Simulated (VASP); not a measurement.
# TeRh (Fm-3m) in VASP: further runs

Runs on TeRh. Level: PBEsol. Tasks: single point.

Program: VASP 6.6.1. These are calculated values, not measurements. Logs are shortened: lines on timing, memory, paths and dates and some standing lists are left out, and cuts for length are marked.

## Step 1: The cell of the first run

The structure is cubic, space group Fm-3m (No. 225). The conventional cell has a = 5.385 Å, b = 5.385 Å, c = 5.385 Å, α = 90.00°, β = 90.00°, γ = 90.00°. Rh (site symmetry m-3m) has 6 Te at 2.69 Å within 3.6 Å. Within 3.6 Å of Te (site symmetry m-3m) lie 6 Rh at 2.69 Å.

## Step 2: Single point, PBEsol (19.52 Å³/atom)

INCAR

```
SYSTEM = TeRh
ALGO = Normal ; EDIFF = 1E-6
ENCUT = 520 ; GGA = PS
ISIF = 2 ; ISMEAR = 0
LASPH = .True. ; LCHARG = .False.
LREAL = .False. ; LWAVE = .False.
NBANDS = 18 ; NELM = 60
PREC = Accurate ; SIGMA = 0.05
```

KPOINTS

```
k-points
0
Gamma
  10 10 10
  0 0 0
```

POSCAR

```
TeRh
1.0
    0.0000000000      2.6927143426      2.6927143426
    2.6927143426      0.0000000000      2.6927143426
    2.6927143426      2.6927143426      0.0000000000
Rh Te
1 1
Direct
    0.5000000000      0.5000000000      0.5000000000
    0.0000000000      0.0000000000      0.0000000000
```

Potentials or basis: VASP PAW PBE potentials, release 64 (Rh_pv, Te).

On the command line:

```sh
$ cat potpaw_PBE.64/Rh_pv/POTCAR potpaw_PBE.64/Te/POTCAR > POTCAR
$ mpirun -np 1 vasp_std > vasp.out
```

OUTCAR:

```text
SYSTEM = TeRh
   EDIFF = 1E-6
   ENCUT = 520
   GGA = PS
   ISIF = 2
   ISMEAR = 0
   LASPH = .True.
   LREAL = .False.
   NELM = 60
   PREC = Accurate

 ion  position               nearest neighbor table
   1  0.500  0.500  0.500-   2 2.69   2 2.69   2 2.69   2 2.69   2 2.69   2 2.69
   2  0.000  0.000  0.000-   1 2.69   1 2.69   1 2.69   1 2.69   1 2.69   1 2.69

  LATTYP: Found a face centered cubic cell.
 ALAT       =     5.3854286852

  Lattice vectors:

 A1 = (   0.0000000000,   2.6927143426,   2.6927143426)
 A2 = (   2.6927143426,   0.0000000000,   2.6927143426)
 A3 = (   2.6927143426,   2.6927143426,   0.0000000000)

Analysis of symmetry for initial positions (statically):
=====================================================================
 Subroutine PRICEL returns:
 Original cell was already a primitive cell.

 Routine SETGRP: Setting up the symmetry group for a
 face centered cubic supercell.

 Subroutine GETGRP returns: Found 48 space group operations
 (whereof 48 operations were pure point group operations)
 out of a pool of 48 trial point group operations.

The static configuration has the point symmetry O_h .

Analysis of symmetry for dynamics (positions and initial velocities):
=====================================================================
 Subroutine PRICEL returns:
 Original cell was already a primitive cell.

 Routine SETGRP: Setting up the symmetry group for a
 face centered cubic supercell.

 Subroutine GETGRP returns: Found 48 space group operations
 (whereof 48 operations were pure point group operations)
 out of a pool of 48 trial point group operations.

The dynamic configuration has the point symmetry O_h .

 Subroutine INISYM returns: Found 48 space group operations
 (whereof 48 operations are pure point group operations),
 and found     1 'primitive' translations

----------------------------------------------------------------------------------------

                                     Primitive cell

  volume of cell :      39.0482

  direct lattice vectors                    reciprocal lattice vectors
     0.000000000  2.692714343  2.692714343    -0.185686239  0.185686239  0.185686239
     2.692714343  0.000000000  2.692714343     0.185686239 -0.185686239  0.185686239
     2.692714343  2.692714343  0.000000000     0.185686239  0.185686239 -0.185686239

  length of vectors
     3.808073143  3.808073143  3.808073143     0.321618001  0.321618001  0.321618001

  position of ions in fractional coordinates (direct lattice)
     0.500000000  0.500000000  0.500000000
     0.000000000  0.000000000  0.000000000

  ion indices of the primitive-cell ions
   primitive index   ion index
                 1           1
                 2           2

----------------------------------------------------------------------------------------

 KPOINTS: k-points

Automatic generation of k-mesh.
 Grid dimensions read from file:
 generate k-points for:   10   10   10

 Generating k-lattice:

  Cartesian coordinates                     Fractional coordinates (reciprocal lattice)
    -0.018568624  0.018568624  0.018568624     0.100000000  0.000000000  0.000000000
     0.018568624 -0.018568624  0.018568624     0.000000000  0.100000000  0.000000000
     0.018568624  0.018568624 -0.018568624     0.000000000  0.000000000  0.100000000

  Length of vectors
     0.032161800  0.032161800  0.032161800

  Shift w.r.t. Gamma in fractional coordinates (k-lattice)
     0.000000000  0.000000000  0.000000000

 Subroutine IBZKPT returns following result:
 ===========================================

 Found     47 irreducible k-points:

 Following reciprocal coordinates:
            Coordinates               Weight
  0.000000  0.000000  0.000000      1.000000
  0.100000  0.000000  0.000000      8.000000
  0.200000  0.000000  0.000000      8.000000
  0.300000  0.000000  0.000000      8.000000
  0.400000  0.000000  0.000000      8.000000
  0.500000  0.000000  0.000000      4.000000
[... 16 lines left out ...]
  0.300000  0.300000  0.000000      6.000000
  0.400000  0.300000  0.000000     24.000000
 [... further k-points ...]
   k-points           NKPTS =     47   k-points in BZ     NKDIM =     47   number of bands    NBANDS=     18
   number of dos      NEDOS =    301   number of ions     NIONS =      2
   total plane-waves  NPLWV =  21952
   dimension x,y,z NGX =    28 NGY =   28 NGZ =   28
   dimension x,y,z NGXF=    56 NGYF=   56 NGZF=   56
   ions per type =               1   1
   NGX,Y,Z   is equivalent  to a cutoff of  12.22, 12.22, 12.22 a.u.
   NGXF,Y,Z  is equivalent  to a cutoff of  24.45, 24.45, 24.45 a.u.
 SYSTEM =  TeRh
   PREC   = accura    normal or accurate (medium, high low for compatibility)
   ISTART =      0    job   : 0-new  1-cont  2-samecut
   ICHARG =      2    charge: 1-file 2-atom 10-const
   ISPIN  =      1    spin polarized calculation?
   LNONCOLLINEAR =      F non collinear calculations
   LSORBIT =      F    spin-orbit coupling
   LASPH  =      T    aspherical Exc in radial PAW
   ENCUT  =  520.0 eV  38.22 Ry    6.18 a.u.   7.08  7.08  7.08*2*pi/ulx,y,z
   NELM   =     60;   NELMIN=  2; NELMDL= -5     # of ELM steps
   EDIFF  = 0.1E-05   stopping-criterion for ELM
   LREAL  =      F    real-space projection
   EDIFFG = 0.1E-04   stopping-criterion for IOM
   NSW    =      0    number of steps for IOM
   IBRION =     -1    ionic relax: 0-MD 1-quasi-New 2-CG
   NFREE  =      0    steps in history (QN), initial steepest desc. (CG)
   ISIF   =      2    stress and relaxation
   ISYM   =      2    0-nonsym 1-usesym 2-fastsym
   POTIM  = 0.5000    time-step for ionic-motion
   TEBEG  =    0.0;   TEEND  =   0.0 temperature during run
   PSTRESS=    0.0 pullay stress
   NELECT =      21.0000    total number of electrons
   NUPDOWN=      -1.0000    fix difference up-down
   EMIN   =  10.00;   EMAX   =-10.00  energy-range for DOS
   EFERMI =   0.00;   METHOD = LEGACY
   ISMEAR =     0;   SIGMA  =   0.05  broadening in eV -4-tet -1-fermi 0-gaus
   EFERMI_NEDOS =   21; number of points for ismear=-14 and -15
   IALGO  =     38    algorithm
   IMIX   =      4    mixing-type and parameters
     AMIX     =   0.40;   BMIX     =  1.00
     AMIX_MAG =   1.60;   BMIX_MAG =  1.00
  volume/ion in A,a.u.               =      19.52       131.76
  Fermi-wavevector in a.u.,A,eV,Ry     =   1.331315  2.515821 24.114978  1.772401
  Thomas-Fermi vector in A             =   2.460336
   LORBIT       =      0    0 simple, 1 ext, 2 COOP (PROOUT), +10 PAW based schemes
   GGA     = PS    functional components
   LHFCALC =     F    Hartree Fock is set to
   AEXX    =    0.0000 exact exchange contribution
   IVDW    =     0    specifies the selected vdW correction
   LEPSILON=     F    determine dielectric tensor
   LRPA    =     F    only Hartree local field effects (RPA)
 non-spin polarized calculation
 Gauss-broadening in eV      SIGMA  =   0.05
  energy-cutoff  :      520.00
  volume of cell :       39.05
 maximum number of plane-waves:      1073
   NGX = 15   NGY = 15   NGZ = 15

 number of electron      20.9999999 magnetization

 Free energy of the ion-electron system (eV)
  ---------------------------------------------------
  ext. energy  EPLUGINS =         0.00000000
  ---------------------------------------------------
  free energy    TOTEN  =       -11.79812502 eV

  energy without entropy =      -11.79480636  energy(sigma->0) =      -11.79646569

 E-fermi :  10.0548     XC(G=0): -11.8664

 val. band max:       10.0410454208   @ k =   0.1000   0.1000   0.0000
 cond. band min:      10.0622661891   @ k =   0.5000   0.3000   0.1000
 fundamental gap:      0.0212207683
 Fermi energy:        10.0547767434

 k-point     1 :       0.0000    0.0000    0.0000
  band No.  band energies     occupation
      1     -35.7128      2.00000
      2     -35.7128      2.00000
      3     -35.7128      2.00000
      4      -3.7214      2.00000
      5       7.6501      2.00000
      6       7.6501      2.00000
[... 10 lines left out ...]
     17      20.2826      0.00000
     18      21.8118      0.00000

 k-point     2 :       0.1000    0.0000    0.0000
  band No.  band energies     occupation
      1     -35.7144      2.00000
      2     -35.7128      2.00000
      3     -35.7128      2.00000
      4      -3.5874      2.00000
      5       7.2603      2.00000
      6       7.2603      2.00000
[... 10 lines left out ...]
     17      20.0837      0.00000
     18      21.4139      0.00000

 k-point     3 :       0.2000    0.0000    0.0000
  band No.  band energies     occupation
      1     -35.7187      2.00000
      2     -35.7129      2.00000
      3     -35.7129      2.00000
      4      -3.2012      2.00000
      5       6.1894      2.00000
      6       6.5598      2.00000
[... 10 lines left out ...]
     17      20.2313      0.00000
     18      21.4304      0.00000

 k-point     4 :       0.3000    0.0000    0.0000
  band No.  band energies     occupation
      1     -35.7240      2.00000
      2     -35.7130      2.00000
      3     -35.7130      2.00000
      4      -2.6221      2.00000
      5       4.7427      2.00000
      6       5.9680      2.00000
[... 10 lines left out ...]
     17      20.5106      0.00000
     18      21.9180      0.00000

 k-point     5 :       0.4000    0.0000    0.0000
  band No.  band energies     occupation
      1     -35.7283      2.00000
      2     -35.7130      2.00000
      3     -35.7130      2.00000
      4      -2.0067      2.00000
      5       3.5201      2.00000
      6       5.5900      2.00000
[... 10 lines left out ...]
     17      22.4306      0.00000
     18      22.6479      0.00000

 k-point     6 :       0.5000    0.0000    0.0000
  band No.  band energies     occupation
      1     -35.7299      2.00000
      2     -35.7131      2.00000
      3     -35.7131      2.00000
      4      -1.7061      2.00000
      5       3.0074      2.00000
      6       5.4609      2.00000
[... 307 lines left out ...]
 k-point    21 :      -0.3000    0.2000    0.0000
  band No.  band energies     occupation
      1     -35.7254      2.00000
      2     -35.7185      2.00000
      3     -35.7131      2.00000
      4      -1.9825      2.00000
      5       3.9889      2.00000
      6       5.6050      2.00000
[... 10 lines left out ...]
     17      20.9930      0.00000
     18      23.5734      0.00000

 k-point    22 :      -0.2000    0.2000    0.0000
  band No.  band energies     occupation
      1     -35.7226      2.00000
      2     -35.7174      2.00000
      3     -35.7124      2.00000
      4      -2.4795      2.00000
      5       4.6939      2.00000
      6       5.7893      2.00000
[... 10 lines left out ...]
     17      20.4990      0.00000
     18      23.0171      0.00000

 k-point    23 :       0.3000    0.3000    0.0000
  band No.  band energies     occupation
      1     -35.7218      2.00000
      2     -35.7169      2.00000
      3     -35.7169      2.00000
      4      -2.4609      2.00000
      5       4.5695      2.00000
      6       7.0003      2.00000
[... 10 lines left out ...]
     17      21.4737      0.00000
     18      24.2416      0.00000

 k-point    24 :       0.4000    0.3000    0.0000
  band No.  band energies     occupation
      1     -35.7245      2.00000
      2     -35.7179      2.00000
      3     -35.7175      2.00000
      4      -2.1294      2.00000
      5       4.3738      2.00000
      6       6.3873      2.00000
[... 10 lines left out ...]
     17      23.3168      0.00000
     18      24.5095      0.00000

 [... further k-points ...]
[... 5 lines left out ...]
  --------------------------------------------------------------------------------------
  -------------------------------------------------------------------------------------
  Total        0.1094003      0.1094003      0.1094003      0.0000000     -0.0000000      0.0000000
  in kB        4.4887796      4.4887796      4.4887796      0.0000000     -0.0000000      0.0000000
  external PRESSURE =       4.4887796 kB  Pullay stress =       0.0000000 kB

 VOLUME and BASIS-vectors are now :
 -----------------------------------------------------------------------------
  energy-cutoff  :      520.00
  volume of cell :       39.05
      direct lattice vectors                 reciprocal lattice vectors
     0.000000000  2.692714343  2.692714343    -0.185686239  0.185686239  0.185686239
     2.692714343  0.000000000  2.692714343     0.185686239 -0.185686239  0.185686239
     2.692714343  2.692714343  0.000000000     0.185686239  0.185686239 -0.185686239

 POSITION                                       TOTAL-FORCE (eV/Angst)
 -----------------------------------------------------------------------------------
      2.69271      2.69271      2.69271        -0.000000     -0.000000     -0.000000
      0.00000      0.00000      0.00000         0.000000      0.000000      0.000000
 -----------------------------------------------------------------------------------
    total drift:                                0.000000      0.000000      0.000000

  FREE ENERGIE OF THE ION-ELECTRON SYSTEM (eV)
  ---------------------------------------------------
  free  energy   TOTEN  =       -11.7981250198 eV

  energy  without entropy=      -11.7948063586  energy(sigma->0) =      -11.79646569
```

It took 12 s on 1 thread of Intel Xeon 6975P-C (Granite Rapids), shared host; peak memory 0.17 GiB.

Results:

```
Free energy            : -11.7981 eV
Pressure               : 0.4 GPa
Band gap on the k mesh : zero (an odd number of electrons rules out a gap without spin polarisation)
```

Caveat: the PAW data sets were made with another functional, which shifts forces and pressure a little; spin-orbit coupling is left out, which moves the levels of the heavy elements.

## Step 3: Single point, PBEsol (19.61 Å³/atom)

This run uses another cell than the first one, of 19.61 Å³/atom.

INCAR

```
SYSTEM = TeRh
PREC = Accurate ; ENCUT = 520
EDIFF = 1E-6 ; ISMEAR = 0
SIGMA = 0.05 ; LREAL = .FALSE.
LASPH = .TRUE. ; NELM = 60
ALGO = Normal ; ISIF = 2
LWAVE = .FALSE. ; LCHARG = .FALSE.
GGA = PS ; NBANDS = 18
```

KPOINTS

```
Automatic mesh
0
G
  10 10 10
  0 0 0
```

POSCAR

```
TeRh
1.0
    0.0000000000      2.6964610201      2.6964610201
    2.6964610201      0.0000000000      2.6964610201
    2.6964610201      2.6964610201      0.0000000000
Rh Te
1 1
Direct
    0.5000000000      0.5000000000      0.5000000000
    0.0000000000      0.0000000000      0.0000000000
```

Potentials or basis: VASP PAW PBE potentials, release 64 (Rh_pv, Te).

On the command line:

```sh
$ cat potpaw_PBE.64/Rh_pv/POTCAR potpaw_PBE.64/Te/POTCAR > POTCAR
$ mpirun -np 1 vasp_std > vasp.out
```

It took 12 s on 1 thread of Intel Xeon 6975P-C (Granite Rapids), shared host; peak memory 0.18 GiB.

It converged, with:

| Property | Result |
| --- | --- |
| Free energy | -11.7984 eV |
| Pressure | -0.1 GPa |
| Band gap on the k mesh | zero (an odd number of electrons rules out a gap without spin polarisation) |

Levels at points of the mesh, in eV from the Fermi level:
```csv
k point,band 6,band 7,band 8,band 9,band 10,band 11,band 12,band 13,band 14,band 15
"(0.00, 0.00, 0.00)",-2.38,-2.38,-2.36,-2.36,-0.14,-0.14,-0.14,5.02,8.01,10.21
"(0.50, 0.00, 0.00)",-4.57,-4.57,-1.49,-1.49,-0.90,3.68,3.82,3.82,5.88,5.88
"(0.50, 0.50, 0.00)",-3.33,-2.49,-2.49,-1.92,-1.12,-1.12,-0.31,2.11,7.16,12.94
```

Caveat: the PAW data sets were made with another functional, which shifts forces and pressure a little; spin-orbit coupling is left out, which moves the levels of the heavy elements.

## Step 4: Single point, PBEsol (20.00 Å³/atom)

This run uses another cell than the first one, of 20.00 Å³/atom.

INCAR

```
SYSTEM = TeRh
PREC     = Accurate       ! precision mode
ENCUT    = 520            ! plane-wave cutoff, eV
EDIFF    = 1E-7           ! SCF threshold, eV
ISMEAR   = 0              ! smearing method
SIGMA    = 0.05           ! smearing width, eV
LREAL    = .FALSE.        ! projectors in reciprocal space
LASPH    = .TRUE.         ! aspherical terms in the spheres
NELM     = 80             ! most SCF steps
ALGO     = Normal         ! electronic algorithm
ISIF     = 2              ! what is computed and relaxed
LWAVE    = .FALSE.        ! write WAVECAR
LCHARG   = .FALSE.        ! write CHGCAR
GGA      = PS             ! functional
NBANDS   = 18             ! bands
```

KPOINTS

```
regular mesh
0
G
  10 10 10
  0 0 0
```

POSCAR

```
TeRh
1.0
    0.0000000000      2.7143188983      2.7143188983
    2.7143188983      0.0000000000      2.7143188983
    2.7143188983      2.7143188983      0.0000000000
Rh Te
1 1
Direct
    0.5000000000      0.5000000000      0.5000000000
    0.0000000000      0.0000000000      0.0000000000
```

On the command line:

```sh
$ cat potpaw_PBE.64/Rh_pv/POTCAR potpaw_PBE.64/Te/POTCAR > POTCAR
$ mpirun -np 1 vasp_std > vasp.out
```

Wall time 17 s (1 thread of Intel Xeon 6975P-C (Granite Rapids), shared host); peak memory 0.19 GiB.

Results (log left out):

* Free energy: -11.7917 eV
* Pressure: -2.7 GPa
* Band gap on the k mesh: zero (an odd number of electrons rules out a gap without spin polarisation)

Levels at points of the mesh, in eV from the Fermi level:
```tsv
k point	band 6	band 7	band 8	band 9	band 10	band 11	band 12	band 13	band 14	band 15
(0.00, 0.00, 0.00)	-2.29	-2.29	-2.28	-2.28	-0.15	-0.15	-0.15	4.83	8.07	10.12
(0.50, 0.00, 0.00)	-4.45	-4.45	-1.43	-1.43	-0.86	3.68	3.71	3.71	5.87	5.87
(0.50, 0.50, 0.00)	-3.20	-2.44	-2.44	-1.85	-1.07	-1.07	-0.31	2.05	7.10	12.81
```

Caveat: the PAW data sets were made with another functional, which shifts forces and pressure a little; spin-orbit coupling is left out, which moves the levels of the heavy elements.

(Continued in part 2 of 2.)
